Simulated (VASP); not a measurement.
# Sc3SnB (P1) in VASP: single point with r2SCAN

Aim: the single point of Sc3SnB with r2SCAN.

Program: VASP 6.6.1. These are calculated values, not measurements. Logs are shortened: lines on timing, memory, paths and dates and some standing lists are left out, and cuts for length are marked.

## 1. The cell of the first run

The typed cell holds 5 atoms: a = 4.555 Å, b = 4.503 Å, c = 4.620 Å, α = 89.82°, β = 91.87°, γ = 88.40°.

## 2. Single point, r2SCAN

Contents of POSCAR:

```
Sc3SnB
1.0
    4.5539740000      0.0633610000     -0.0749620000
    0.0633610000      4.5028370000      0.0077930000
   -0.0749620000      0.0077930000      4.6191150000
Sc Sn B
3 1 1
Direct
    0.0160560000      0.4818700000      0.4834840000
    0.4747140000      0.0371030000      0.5171820000
    0.4759170000      0.5562800000      0.0113470000
    0.9833330000      0.0259700000      0.9745510000
    0.4964830000      0.5299020000      0.5560880000
```

Contents of INCAR.step1:

```
SYSTEM = Sc3SnB
PREC = Accurate
ENCUT = 520
ISMEAR = -1
SIGMA = 0.1
LREAL = .False.
LASPH = .True.
NELM = 100
NBANDS = 33
GGA = PE
ALGO = Normal
EDIFF = 1E-4
LWAVE = .True.
LCHARG = .False.
```

Contents of INCAR.step2:

```
SYSTEM = Sc3SnB
PREC = Accurate
ENCUT = 520
EDIFF = 1E-6
ISMEAR = -1
SIGMA = 0.1
LREAL = .False.
LASPH = .True.
NELM = 100
ALGO = Normal
ISIF = 2
LWAVE = .False.
LCHARG = .False.
METAGGA = R2SCAN
LMIXTAU = .True.
NBANDS = 33
ISTART = 1
```

Contents of KPOINTS:

```
Automatic mesh
0
Gamma
  4 4 4
  0.5 0 0
```

Potentials or basis: VASP PAW PBE potentials, release 64 (Sc_sv, Sn_d, B).

The run is started by

```bash
$ cat potpaw_PBE.64/Sc_sv/POTCAR potpaw_PBE.64/Sn_d/POTCAR potpaw_PBE.64/B/POTCAR > POTCAR
$ cp INCAR.step1 INCAR
$ mpirun -np 1 vasp_std > vasp.out
$ cp INCAR.step2 INCAR
$ mpirun -np 1 vasp_std > vasp.out
```

OUTCAR:

```text
SYSTEM = Sc3SnB
   PREC = Accurate
   ENCUT = 520
   EDIFF = 1E-6
   ISMEAR = -1
   LREAL = .False.
   LASPH = .True.
   NELM = 100
   ISIF = 2
   METAGGA = R2SCAN
   ISTART = 1

 ion  position               nearest neighbor table
   1  0.016  0.482  0.483-   5 2.22   5 2.41   2 2.85   4 3.06   3 3.10   4 3.13   3 3.19   2 3.23
                             3 3.24   2 3.30   4 3.35   4 3.39
   2  0.475  0.037  0.517-   5 2.23   5 2.29   1 2.85   4 3.08   4 3.13   3 3.14   3 3.19   1 3.23
                             3 3.27   3 3.30   1 3.30   4 3.31   4 3.47
   3  0.476  0.556  0.011-   5 2.11   5 2.52   4 3.04   1 3.10   2 3.14   4 3.18   1 3.19   2 3.19
                             1 3.24   2 3.27   4 3.29   2 3.30   4 3.32
   4  0.983  0.026  0.975-   3 3.04   1 3.06   2 3.08   1 3.13   2 3.13   3 3.18   3 3.29   2 3.31
                             3 3.32   1 3.35   1 3.39   2 3.47
   5  0.496  0.530  0.556-   3 2.11   1 2.22   2 2.23   2 2.29   1 2.41   3 2.52

  LATTYP: Found a triclinic cell.
 ALAT       =     4.6197297990
 B/A-ratio  =     1.4270879690
 C/A-ratio  =     1.7082028851
 COS(alpha) =     0.0016657634
 COS(beta)  =     0.5683819047
 COS(gamma) =     0.7232887840

  Lattice vectors:

 A1 = (   0.0749620000,  -0.0077930000,  -4.6191150000)
 A2 = (   4.6289360000,   0.0555680000,  -4.6940770000)
 A3 = (  -4.5423730000,  -4.5739910000,  -4.5519460000)

Analysis of symmetry for initial positions (statically):
=====================================================================
 Subroutine PRICEL returns:
 Original cell was already a primitive cell.

 Routine SETGRP: Setting up the symmetry group for a
 triclinic supercell.

 Subroutine GETGRP returns: Found  1 space group operations
 (whereof  1 operations were pure point group operations)
 out of a pool of  2 trial point group operations.

The static configuration has the point symmetry C_1 .

Analysis of symmetry for dynamics (positions and initial velocities):
=====================================================================
 Subroutine PRICEL returns:
 Original cell was already a primitive cell.

 Routine SETGRP: Setting up the symmetry group for a
 triclinic supercell.

 Subroutine GETGRP returns: Found  1 space group operations
 (whereof  1 operations were pure point group operations)
 out of a pool of  2 trial point group operations.

The dynamic configuration has the point symmetry C_1 .

 Subroutine INISYM returns: Found  1 space group operations
 (whereof  1 operations are pure point group operations),
 and found     1 'primitive' translations

----------------------------------------------------------------------------------------

                                     Primitive cell

  volume of cell :      94.6745

  direct lattice vectors                    reciprocal lattice vectors
     4.553974000  0.063361000 -0.074962000     0.219690300 -0.003097519  0.003570503
     0.063361000  4.502837000  0.007793000    -0.003097519  0.222126534 -0.000425023
    -0.074962000  0.007793000  4.619115000     0.003570503 -0.000425023  0.216550349

  length of vectors
     4.555031626  4.503289508  4.619729799     0.219741145  0.222148536  0.216580199

  position of ions in fractional coordinates (direct lattice)
     0.016056000  0.481870000  0.483484000
     0.474714000  0.037103000  0.517182000
     0.475917000  0.556280000  0.011347000
     0.983333000  0.025970000  0.974551000
     0.496483000  0.529902000  0.556088000

  ion indices of the primitive-cell ions
   primitive index   ion index
                 1           1
                 2           2
                 3           3
                 4           4
                 5           5

----------------------------------------------------------------------------------------

 KPOINTS: Automatic mesh

Automatic generation of k-mesh.
 Grid dimensions read from file:
 generate k-points for:    4    4    4

 Generating k-lattice:

  Cartesian coordinates                     Fractional coordinates (reciprocal lattice)
     0.054922575 -0.000774380  0.000892626     0.250000000  0.000000000  0.000000000
    -0.000774380  0.055531633 -0.000106256     0.000000000  0.250000000  0.000000000
     0.000892626 -0.000106256  0.054137587     0.000000000  0.000000000  0.250000000

  Length of vectors
     0.054935286  0.055537134  0.054145050

  Shift w.r.t. Gamma in fractional coordinates (k-lattice)
     0.500000000  0.000000000  0.000000000

 Subroutine IBZKPT returns following result:
 ===========================================

 Found     32 irreducible k-points:

 Following reciprocal coordinates:
            Coordinates               Weight
  0.125000 -0.000000  0.000000      2.000000
  0.375000 -0.000000  0.000000      2.000000
  0.125000  0.250000  0.000000      2.000000
  0.375000  0.250000  0.000000      2.000000
 -0.375000  0.250000 -0.000000      2.000000
 -0.125000  0.250000 -0.000000      2.000000
[... 16 lines left out ...]
 -0.375000 -0.250000  0.250000      2.000000
 -0.125000 -0.250000  0.250000      2.000000
 [... further k-points ...]
   k-points           NKPTS =     32   k-points in BZ     NKDIM =     32   number of bands    NBANDS=     33
   number of dos      NEDOS =    301   number of ions     NIONS =      5
   total plane-waves  NPLWV =  46656
   dimension x,y,z NGX =    36 NGY =   36 NGZ =   36
   dimension x,y,z NGXF=    72 NGYF=   72 NGZF=   72
   ions per type =               3   1   1
   NGX,Y,Z   is equivalent  to a cutoff of  13.14, 13.29, 12.95 a.u.
   NGXF,Y,Z  is equivalent  to a cutoff of  26.28, 26.58, 25.91 a.u.
 SYSTEM =  Sc3SnB
   PREC   = accura    normal or accurate (medium, high low for compatibility)
   ISTART =      1    job   : 0-new  1-cont  2-samecut
   ICHARG =      0    charge: 1-file 2-atom 10-const
   ISPIN  =      1    spin polarized calculation?
   LNONCOLLINEAR =      F non collinear calculations
   LSORBIT =      F    spin-orbit coupling
   LASPH  =      T    aspherical Exc in radial PAW
   ENCUT  =  520.0 eV  38.22 Ry    6.18 a.u.   8.47  8.37  8.59*2*pi/ulx,y,z
   NELM   =    100;   NELMIN=  2; NELMDL=  0     # of ELM steps
   EDIFF  = 0.1E-05   stopping-criterion for ELM
   LREAL  =      F    real-space projection
   EDIFFG = 0.1E-04   stopping-criterion for IOM
   NSW    =      0    number of steps for IOM
   IBRION =     -1    ionic relax: 0-MD 1-quasi-New 2-CG
   NFREE  =      0    steps in history (QN), initial steepest desc. (CG)
   ISIF   =      2    stress and relaxation
   ISYM   =      2    0-nonsym 1-usesym 2-fastsym
   POTIM  = 0.5000    time-step for ionic-motion
   TEBEG  =    0.0;   TEEND  =   0.0 temperature during run
   PSTRESS=    0.0 pullay stress
   NELECT =      50.0000    total number of electrons
   NUPDOWN=      -1.0000    fix difference up-down
   EMIN   =  10.00;   EMAX   =-10.00  energy-range for DOS
   EFERMI =   0.00;   METHOD = LEGACY
   ISMEAR =    -1;   SIGMA  =   0.10  broadening in eV -4-tet -1-fermi 0-gaus
   EFERMI_NEDOS =   21; number of points for ismear=-14 and -15
   IALGO  =     38    algorithm
   IMIX   =      4    mixing-type and parameters
     AMIX     =   0.40;   BMIX     =  1.00
     AMIX_MAG =   1.60;   BMIX_MAG =  1.00
  volume/ion in A,a.u.               =      18.93       127.78
  Fermi-wavevector in a.u.,A,eV,Ry     =   1.323287  2.500649 23.824987  1.751087
  Thomas-Fermi vector in A             =   2.452906
   LORBIT       =      0    0 simple, 1 ext, 2 COOP (PROOUT), +10 PAW based schemes
   METAGGA = R2SCAN    functional components
   LHFCALC =     F    Hartree Fock is set to
   AEXX    =    0.0000 exact exchange contribution
   IVDW    =     0    specifies the selected vdW correction
   LEPSILON=     F    determine dielectric tensor
   LRPA    =     F    only Hartree local field effects (RPA)
 non-spin polarized calculation
  energy-cutoff  :      520.00
  volume of cell :       94.67
 maximum number of plane-waves:      2566
 NGX is ok and might be reduce to    36
   NGX = 17   NGY = 17   NGZ = 17

 number of electron      50.0000004 magnetization

 Free energy of the ion-electron system (eV)
  ---------------------------------------------------
  ext. energy  EPLUGINS =         0.00000000
  ---------------------------------------------------
  free energy    TOTEN  =       -68.83146863 eV

  energy without entropy =      -68.79249097  energy(sigma->0) =      -68.81197980

 E-fermi :   5.8037     XC(G=0): -11.4283

 val. band max:        5.7338514148   @ k =  -0.1250  -0.0000   0.2500
 cond. band min:       5.8653271050   @ k =   0.1250   0.2500   0.0000
 fundamental gap:      0.1314756902
 Fermi energy:         5.8036874548

 k-point     1 :       0.1250   -0.0000    0.0000
  band No.  band energies     occupation
      1     -45.4147      2.00000
      2     -45.3086      2.00000
      3     -45.2747      2.00000
      4     -23.3294      2.00000
      5     -23.2478      2.00000
      6     -23.1960      2.00000
[... 25 lines left out ...]
     32       8.9623      0.00000
     33       9.0190      0.00000

 k-point     2 :       0.3750   -0.0000    0.0000
  band No.  band energies     occupation
      1     -45.4030      2.00000
      2     -45.3197      2.00000
      3     -45.2751      2.00000
      4     -23.2976      2.00000
      5     -23.2115      2.00000
      6     -23.1577      2.00000
[... 25 lines left out ...]
     32       8.9977      0.00000
     33       9.2152      0.00000

 k-point     3 :       0.1250    0.2500    0.0000
  band No.  band energies     occupation
      1     -45.4097      2.00000
      2     -45.3076      2.00000
      3     -45.2806      2.00000
      4     -23.3324      2.00000
      5     -23.2282      2.00000
      6     -23.1610      2.00000
[... 25 lines left out ...]
     32       9.0716      0.00000
     33       9.3074      0.00000

 k-point     4 :       0.3750    0.2500    0.0000
  band No.  band energies     occupation
      1     -45.4009      2.00000
      2     -45.3146      2.00000
      3     -45.2820      2.00000
      4     -23.3430      2.00000
      5     -23.1976      2.00000
      6     -23.1443      2.00000
[... 673 lines left out ...]
     32       8.5537      0.00000
     33       8.9777      0.00000

 k-point    23 :      -0.3750   -0.2500    0.2500
  band No.  band energies     occupation
      1     -45.3997      2.00000
      2     -45.3108      2.00000
      3     -45.2870      2.00000
      4     -23.3491      2.00000
      5     -23.2388      2.00000
      6     -23.1775      2.00000
[... 25 lines left out ...]
     32       8.6232      0.00000
     33       9.1582      0.00000

 k-point    24 :      -0.1250   -0.2500    0.2500
  band No.  band energies     occupation
      1     -45.4063      2.00000
      2     -45.3075      2.00000
      3     -45.2839      2.00000
      4     -23.3337      2.00000
      5     -23.2262      2.00000
      6     -23.1612      2.00000
[... 25 lines left out ...]
     32       8.8619      0.00000
     33       9.2223      0.00000

 [... further k-points ...]
[... 5 lines left out ...]
  --------------------------------------------------------------------------------------
  -------------------------------------------------------------------------------------
  Total        3.6708147      5.5274725      3.9789849     -1.6066007     -0.3533488      1.0739221
  in kB       62.1212514     93.5414979     67.3364200    -27.1885280     -5.9797263     18.1740002
  external PRESSURE =      74.3330564 kB  Pullay stress =       0.0000000 kB

 VOLUME and BASIS-vectors are now :
 -----------------------------------------------------------------------------
  energy-cutoff  :      520.00
  volume of cell :       94.67
      direct lattice vectors                 reciprocal lattice vectors
     4.553974000  0.063361000 -0.074962000     0.219690300 -0.003097519  0.003570503
     0.063361000  4.502837000  0.007793000    -0.003097519  0.222126534 -0.000425023
    -0.074962000  0.007793000  4.619115000     0.003570503 -0.000425023  0.216550349

 POSITION                                       TOTAL-FORCE (eV/Angst)
 -----------------------------------------------------------------------------------
      0.06741      2.17457      2.23582        -1.742255      1.395323      0.540931
      2.12542      0.20118      2.35363         0.695177     -0.917118     -0.226762
      2.20171      2.53508      0.02107         0.599792     -0.644383      1.147923
      4.40666      0.18684      4.42805        -0.013352     -0.027897      0.782987
      2.25286      2.42185      2.53555         0.460638      0.194076     -2.245079
 -----------------------------------------------------------------------------------
    total drift:                               -0.005822      0.003201      0.001641

  FREE ENERGIE OF THE ION-ELECTRON SYSTEM (eV)
  ---------------------------------------------------
  free  energy   TOTEN  =       -68.8314686349 eV

  energy  without entropy=      -68.7924909677  energy(sigma->0) =      -68.81197980
```

It took 4.8 min on 1 thread of Intel Xeon Platinum 8259CL at 2.50GHz (Skylake/Cascade Lake), shared host; peak memory 0.28 GiB.

What came out:

* Free energy: -68.8315 eV
* Pressure: 7.4 GPa
* Largest force: 2.300 eV/Å
* Band gap on the k mesh: 0.13 eV (least direct gap 0.25 eV)

Forces on the atoms (eV/Å):
```
Sc  -1.742  1.395  0.541
Sc   0.695 -0.917 -0.227
Sc   0.600 -0.644  1.148
Sn  -0.013 -0.028  0.783
B    0.461  0.194 -2.245
```

Stress tensor (GPa, compression positive):
```
 6.21 -2.72  1.82
-2.72  9.35 -0.60
 1.82 -0.60  6.73
```

Caveat: the cell stands under pressure; the PAW data sets were made with another functional, which shifts forces and pressure a little; spin-orbit coupling is left out, which moves the levels of the heavy elements; a shifted mesh leaves out Γ, where band edges can lie.
